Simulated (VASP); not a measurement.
# MgCd7O8 (P1) in VASP: single point with PBEsol

Aim: the single point of MgCd7O8 with PBEsol.

Everything below comes from runs of VASP 6.6.1. Logs are shortened: lines on timing, memory, paths and dates and some standing lists are left out, and cuts for length are marked.

## 1. The cell of the first run

The typed cell holds 64 atoms: a = 9.286 Å, b = 9.286 Å, c = 9.286 Å, α = 90.00°, β = 90.00°, γ = 90.00°.

## 2. Single point, PBEsol

The input, INCAR:

```
SYSTEM = MgCd7O8
ALGO = Normal
EDIFF = 1E-6
ENCUT = 700
GGA = PS
GGA_COMPAT = .FALSE.
ISIF = 2
ISMEAR = -1
ISYM = -1
LASPH = .TRUE.
LCHARG = .FALSE.
LREAL = Auto
LWAVE = .FALSE.
NBANDS = 306
NELM = 120
PREC = Accurate
SIGMA = 0.05
```

The input, KPOINTS:

```
explicit points
1
Reciprocal
  0.25000000   0.25000000   0.25000000 1
```

The input, POSCAR:

```
MgCd7O8
1.0
    9.2861203369      0.0000000000      0.0000000000
    0.0000000000      9.2861203369      0.0000000000
    0.0000000000      0.0000000000      9.2861203369
O Cd Mg
32 28 4
Direct
    0.2487670000      0.9986290000      0.0144560000
    0.2375880000      0.9874380000      0.4871660000
    0.2502680000      0.5012350000      0.0009890000
    0.2488260000      0.5148660000      0.4984440000
    0.7513090000      0.0001940000      0.0009290000
    0.7648810000      0.9987160000      0.4983720000
    0.7505790000      0.5004850000      0.0001950000
    0.7514140000      0.5011940000      0.4998540000
    0.0002250000      0.2492610000      0.0006370000
    0.0015660000      0.2352060000      0.4979800000
    0.0021900000      0.7522060000      0.0150440000
    0.0122280000      0.7620770000      0.4882490000
    0.5000720000      0.2499420000      0.9999030000
    0.4987410000      0.2487280000      0.4995330000
    0.4994430000      0.7501340000      0.0007580000
    0.4853550000      0.7513980000      0.4979810000
    0.0121240000      0.9886530000      0.2617080000
    0.0015610000      0.9982350000      0.7348560000
    0.0022780000      0.5154260000      0.2518500000
    0.0002750000      0.5009570000      0.7489930000
    0.4852290000      0.9982240000      0.2511360000
    0.4988300000      0.9998070000      0.7484410000
    0.4994170000      0.5009880000      0.2499070000
    0.5000880000      0.5001490000      0.7496660000
    0.2483010000      0.2352770000      0.2510970000
    0.2499890000      0.2487050000      0.7485210000
    0.2386260000      0.7620360000      0.2617050000
    0.2484150000      0.7513480000      0.7349770000
    0.7511030000      0.2492560000      0.2498710000
    0.7502070000      0.2499490000      0.7495990000
    0.7656010000      0.7522210000      0.2518970000
    0.7511140000      0.7501650000      0.7489310000
    0.0020010000      0.9986910000      0.0040430000
    0.0006180000      0.5023940000      0.0020830000
    0.0020340000      0.5043350000      0.4983720000
    0.4982350000      0.9998520000      0.0016350000
    0.4958970000      0.9981370000      0.4978680000
    0.5001910000      0.5002330000      0.9999660000
    0.4983050000      0.5019120000      0.4996100000
    0.2499480000      0.2481440000      0.0016340000
    0.2482660000      0.2456760000      0.4978760000
    0.2487730000      0.7518540000      0.0039590000
    0.7503480000      0.2501190000      0.9999400000
    0.7520420000      0.2481770000      0.4995570000
    0.7524650000      0.7505070000      0.0020990000
    0.7544140000      0.7518950000      0.4983700000
    0.2482520000      0.9981350000      0.7453920000
    0.2488030000      0.5042170000      0.2516410000
    0.2499830000      0.5018670000      0.7478750000
    0.7544190000      0.9986730000      0.2515740000
    0.7520690000      0.9998440000      0.7478830000
    0.7524770000      0.5024250000      0.2501910000
    0.7503850000      0.5002670000      0.7498180000
    0.0017230000      0.2463130000      0.2513640000
    0.0002930000      0.2479300000      0.7476350000
    0.0017940000      0.7516530000      0.7459490000
    0.4980590000      0.2479300000      0.2499190000
    0.4999210000      0.2497620000      0.7495180000
    0.4962390000      0.7516600000      0.2513870000
    0.4980730000      0.7501950000      0.7476770000
    0.0053660000      0.9946570000      0.4943510000
    0.2448190000      0.7552510000      0.4944080000
    0.2447630000      0.9946830000      0.2549470000
    0.0058270000      0.7556980000      0.2553440000
```

Potentials or basis: VASP PAW PBE potentials, release 64 (O, Cd, Mg).

Command:

```
$ cat potpaw_PBE.64/O/POTCAR potpaw_PBE.64/Cd/POTCAR potpaw_PBE.64/Mg/POTCAR > POTCAR
$ mpirun -np 1 vasp_std > vasp.out
```

OUTCAR:

```text
SYSTEM = MgCd7O8
   EDIFF = 1E-6
   ENCUT = 700
   GGA = PS
   ISIF = 2
   ISMEAR = -1
   ISYM = -1
   LASPH = .TRUE.
   LREAL = Auto
   NELM = 120
   PREC = Accurate

 ion  position               nearest neighbor table
   1  0.249  0.999  0.014-  63 2.23  33 2.29  42 2.29  36 2.32  40 2.32  47 2.50
   2  0.238  0.987  0.487-  62 2.16  63 2.16  61 2.16  47 2.40  41 2.40  37 2.40
   3  0.250  0.501  0.001-  34 2.32  38 2.32  42 2.33  48 2.33  40 2.35  49 2.35
   4  0.249  0.515  0.498-  62 2.23  35 2.29  48 2.29  49 2.32  39 2.32  41 2.50
   5  0.751  0.000  0.001-  45 2.32  43 2.32  50 2.33  33 2.33  51 2.35  36 2.35
   6  0.765  0.999  0.498-  61 2.23  50 2.29  46 2.29  44 2.32  51 2.32  37 2.50
[... 76 lines left out ...]
  58  0.500  0.250  0.750-  26 2.32  22 2.32  14 2.32  30 2.32  13 2.33  24 2.33  43 3.29  38 3.29
                            53 3.29  36 3.30  49 3.30  39 3.30  51 3.30  44 3.30  40 3.30  37 3.30
  59  0.496  0.752  0.251-  21 2.29  16 2.29  15 2.33  23 2.33  27 2.40  31 2.50  37 3.24  62 3.25
                            63 3.25  48 3.25  42 3.25  36 3.27  39 3.27  38 3.30  46 3.32  50 3.32
  60  0.498  0.750  0.748-  22 2.32  28 2.32  16 2.32  24 2.32  32 2.35  15 2.35  39 3.26  49 3.26
                            37 3.27  47 3.27  53 3.30  38 3.30  36 3.31  51 3.31  42 3.32  46 3.32
  61  0.005  0.995  0.494-   2 2.16  12 2.16  17 2.16   6 2.23  18 2.23  10 2.23  64 3.14  63 3.14
                            62 3.14  46 3.24  50 3.24  41 3.24  47 3.24  56 3.25  54 3.25  55 3.33
  62  0.245  0.755  0.494-   2 2.16  12 2.16  27 2.16   4 2.23  16 2.23  28 2.23  64 3.14  61 3.14
                            63 3.14  35 3.24  48 3.24  47 3.24  37 3.24  59 3.25  56 3.25  60 3.33
  63  0.245  0.995  0.255-   2 2.16  17 2.16  27 2.16  21 2.23   1 2.23  25 2.23  64 3.14  61 3.14
                            62 3.14  33 3.24  42 3.24  41 3.24  37 3.24  59 3.25  54 3.25  57 3.33
  64  0.006  0.756  0.255-  27 2.16  12 2.16  17 2.16  31 2.23  19 2.23  11 2.23  63 3.14  61 3.14
                            62 3.14  33 3.25  42 3.25  50 3.25  35 3.25  46 3.25  48 3.25  34 3.33

IMPORTANT INFORMATION: All symmetrisations will be switched off!
NOSYMM: (Re-)initialisation of all symmetry stuff for point group C_1.

----------------------------------------------------------------------------------------

                                     Primitive cell

  volume of cell :     800.7610

  direct lattice vectors                    reciprocal lattice vectors
     9.286120337  0.000000000  0.000000000     0.107687599  0.000000000  0.000000000
     0.000000000  9.286120337  0.000000000     0.000000000  0.107687599  0.000000000
     0.000000000  0.000000000  9.286120337     0.000000000  0.000000000  0.107687599

  length of vectors
     9.286120337  9.286120337  9.286120337     0.107687599  0.107687599  0.107687599

  position of ions in fractional coordinates (direct lattice)
     0.248767000  0.998629000  0.014456000
     0.237588000  0.987438000  0.487166000
     0.250268000  0.501235000  0.000989000
     0.248826000  0.514866000  0.498444000
[... 172 lines left out ...]
   ISMEAR =    -1;   SIGMA  =   0.05  broadening in eV -4-tet -1-fermi 0-gaus
   EFERMI_NEDOS =   21; number of points for ismear=-14 and -15
   IALGO  =     38    algorithm
   IMIX   =      4    mixing-type and parameters
     AMIX     =   0.40;   BMIX     =  1.00
     AMIX_MAG =   1.60;   BMIX_MAG =  1.00
  volume/ion in A,a.u.               =      12.51        84.43
  Fermi-wavevector in a.u.,A,eV,Ry     =   1.432063  2.706207 27.902888  2.050804
  Thomas-Fermi vector in A             =   2.551731
   LORBIT       =      0    0 simple, 1 ext, 2 COOP (PROOUT), +10 PAW based schemes
   GGA     = PS    functional components
   LHFCALC =     F    Hartree Fock is set to
   AEXX    =    0.0000 exact exchange contribution
   IVDW    =     0    specifies the selected vdW correction
   LEPSILON=     F    determine dielectric tensor
   LRPA    =     F    only Hartree local field effects (RPA)
 non-spin polarized calculation
  energy-cutoff  :      700.00
  volume of cell :      800.76
 maximum number of plane-waves:     33719
 NGX is ok and might be reduce to    80
   NGX = 41   NGY = 41   NGZ = 41

 number of electron     536.0000028 magnetization

 Free energy of the ion-electron system (eV)
  ---------------------------------------------------
  ext. energy  EPLUGINS =         0.00000000
  ---------------------------------------------------
  free energy    TOTEN  =      -286.56989755 eV

  energy without entropy =     -286.56988016  energy(sigma->0) =     -286.56988886

 E-fermi :   2.6037     XC(G=0): -11.9007

 val. band max:        1.9699315064   @ k =   0.2500   0.2500   0.2500
 cond. band min:       3.2018557056   @ k =   0.2500   0.2500   0.2500
 fundamental gap:      1.2319241992
 Fermi energy:         2.6036777301

 k-point     1 :       0.2500    0.2500    0.2500
  band No.  band energies     occupation
      1     -15.2320      2.00000
      2     -14.9868      2.00000
      3     -14.9868      2.00000
      4     -14.9701      2.00000
      5     -14.7825      2.00000
      6     -14.7824      2.00000
[... 272 lines left out ...]
    279       6.6431      0.00000
    280       6.6434      0.00000
 [bands above 280 left out]

------------------------ aborting loop because EDIFF is reached ----------------------------------------

  FORCE on cell =-STRESS in cart. coord.  units (eV):
  Direction    XX          YY          ZZ          XY          YZ          ZX
  --------------------------------------------------------------------------------------
  -------------------------------------------------------------------------------------
  Total        6.6601706      6.6488716      6.6522419     -0.9810122     -0.9832925     -0.9879688
  in kB       13.3257915     13.3031842     13.3099276     -1.9628272     -1.9673897     -1.9767462
  external PRESSURE =      13.3129678 kB  Pullay stress =       0.0000000 kB

 VOLUME and BASIS-vectors are now :
 -----------------------------------------------------------------------------
  energy-cutoff  :      700.00
  volume of cell :      800.76
      direct lattice vectors                 reciprocal lattice vectors
     9.286120337  0.000000000  0.000000000     0.107687599  0.000000000  0.000000000
     0.000000000  9.286120337  0.000000000     0.000000000  0.107687599  0.000000000
     0.000000000  0.000000000  9.286120337     0.000000000  0.000000000  0.107687599

 POSITION                                       TOTAL-FORCE (eV/Angst)
 -----------------------------------------------------------------------------------
      2.31008      9.27339      0.13424         0.005536      0.005335      0.049723
      2.20627      9.16947      4.52388        -0.049523     -0.049022     -0.050476
      2.32402      4.65453      0.00918         0.001533     -0.007337     -0.007816
      2.31063      4.78111      4.62861         0.004045      0.045418     -0.000163
      6.97675      0.00180      0.00863        -0.006581      0.000979     -0.006561
      7.10278      9.27420      4.62794         0.047457      0.004123      0.004166
[... 56 lines left out ...]
      2.27290      9.23675      2.36747        -0.004555     -0.005490      0.005983
      0.05411      7.01750      2.37116         0.003582      0.005108      0.007999
 -----------------------------------------------------------------------------------
    total drift:                                0.000618     -0.002562     -0.013877

  FREE ENERGIE OF THE ION-ELECTRON SYSTEM (eV)
  ---------------------------------------------------
  free  energy   TOTEN  =      -286.5698975505 eV

  energy  without entropy=     -286.5698801603  energy(sigma->0) =     -286.56988886
```

Run time: 19 min. Hardware: 1 thread of Intel Xeon Platinum 8259CL at 2.50GHz (Skylake/Cascade Lake), shared host; peak memory 1.1 GiB.

Results:

```yaml
Free_energy: -286.5699 eV
Pressure: 1.3 GPa
Largest_force: 0.086 eV/Å
Band_gap_on_the_k_mesh: 1.23 eV
```

Forces on the atoms (eV/Å):
```
O    0.006  0.005  0.050
O   -0.050 -0.049 -0.050
O    0.002 -0.007 -0.008
O    0.004  0.045  0.000
O   -0.007  0.001 -0.007
O    0.047  0.004  0.004
O   -0.002 -0.002 -0.002
O   -0.008 -0.004  0.004
O   -0.001  0.010 -0.007
O   -0.005 -0.046  0.003
O    0.000 -0.005  0.049
O    0.044  0.046 -0.043
O    0.000 -0.001 -0.003
O    0.011  0.007  0.002
O    0.007 -0.001 -0.010
O   -0.048 -0.004  0.002
O    0.052 -0.048  0.049
O   -0.006  0.004 -0.045
O   -0.002  0.048 -0.002
O   -0.002 -0.007  0.009
O   -0.046  0.005 -0.006
O    0.007  0.003  0.007
O    0.008 -0.008 -0.003
O    0.000 -0.001  0.001
O    0.004 -0.049 -0.005
O    0.000  0.007  0.004
O   -0.044  0.048  0.047
O    0.000 -0.001 -0.046
O   -0.010  0.010 -0.001
O    0.001  0.000  0.003
O    0.046 -0.004 -0.003
O   -0.008 -0.003  0.010
Cd  -0.011  0.010 -0.017
Cd  -0.005 -0.008 -0.005
Cd  -0.008 -0.014  0.009
Cd   0.009  0.002 -0.008
Cd   0.010  0.009  0.009
Cd   0.007  0.001 -0.002
Cd   0.007 -0.008  0.002
Cd   0.003  0.007 -0.008
Cd   0.007  0.012  0.010
Cd   0.009 -0.009 -0.014
Cd   0.002  0.005 -0.003
Cd  -0.009  0.006  0.002
Cd  -0.006 -0.003 -0.006
Cd  -0.013 -0.009  0.009
Cd   0.010  0.007  0.012
Cd   0.009 -0.013 -0.008
Cd   0.003 -0.007  0.009
Cd  -0.016  0.010 -0.008
Cd  -0.009  0.004  0.007
Cd  -0.006 -0.006 -0.002
Cd   0.001 -0.001  0.001
Cd  -0.008  0.011 -0.008
Cd  -0.003  0.006  0.007
Cd  -0.010 -0.009  0.013
Cd   0.005  0.007 -0.003
Cd   0.002  0.002 -0.001
Cd   0.016 -0.010 -0.008
Cd   0.007 -0.004  0.008
Mg   0.006 -0.004 -0.004
Mg  -0.006  0.004 -0.006
Mg  -0.005 -0.005  0.006
Mg   0.004  0.005  0.008
```

Caveat: the PAW data sets were made with another functional, which shifts forces and pressure a little; a shifted mesh leaves out Γ, where band edges can lie. A k mesh can miss the band edges.
